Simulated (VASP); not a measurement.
# GaF: band structure with TB-mBJ

Crystal: GaF.

```
CELL_PARAMETERS angstrom
0.00000 2.57696 2.57696
2.57696 0.00000 2.57696
2.57696 2.57696 0.00000
ATOMIC_POSITIONS crystal
Ga 0.25000 0.25000 0.25000
F 0.00000 0.00000 0.00000
```

The cell was built by a generator and needn't be a form met in nature.

- Program: VASP 6.6.1
- Task: band structure
- Functional: TB-mBJ
- Potentials or basis: VASP PAW PBE potentials, release 64 (Ga_d, F)
- Cutoff: 520 eV
- k mesh: 7 × 7 × 7
- Occupations: fermi-dirac, width 0.05 eV
- Spin: spin-orbit coupling, no magnetisation
- Further INCAR settings: ALGO = Normal; EDIFF = 1e-07

| Item | Value |
| --- | --- |
| Valence electrons inside the program's atomic spheres | Ga 11.28; F 6.21 |

It took 5.2 min on 1 thread of Intel(R) Xeon(R) 6975P-C (Granite Rapids), on a shared host, peak memory 0.3 GiB.
